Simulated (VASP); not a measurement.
The cell holds one PbI$_{2}$ (1T layered) monolayer, with vacuum along c. Ionisation potential and electron affinity count from the cell's own band edges, surface states included.

Input:

```xyz
3
Lattice="4.5474 0.0000 0.0000 -2.2737 3.9382 0.0000 0.0000 0.0000 19.8254" Properties=species:S:1:pos:R:3 pbc="T T T"
I      2.2737     1.3127     8.0505
I      0.0000     2.6255    11.7749
Pb     0.0000     0.0000     9.9127
```

Computed with PBEsol GGA without spin–orbit coupling, VASP's PBE PAW potentials (set 64) (plane waves; VASP). Settings: 400 eV cut-off, 12×12×1 Γ-centred mesh, Gaussian smearing of 0.050 eV, potentials I Pb_d.

Q: Predict its ionisation potential and electron affinity at this level.

A: 
| Item | Result |
|---|---|
| ionisation potential | 6.36 eV |
| electron affinity | 3.89 eV |

The cell is a sheet with vacuum, built from PbI2 (1T layered).
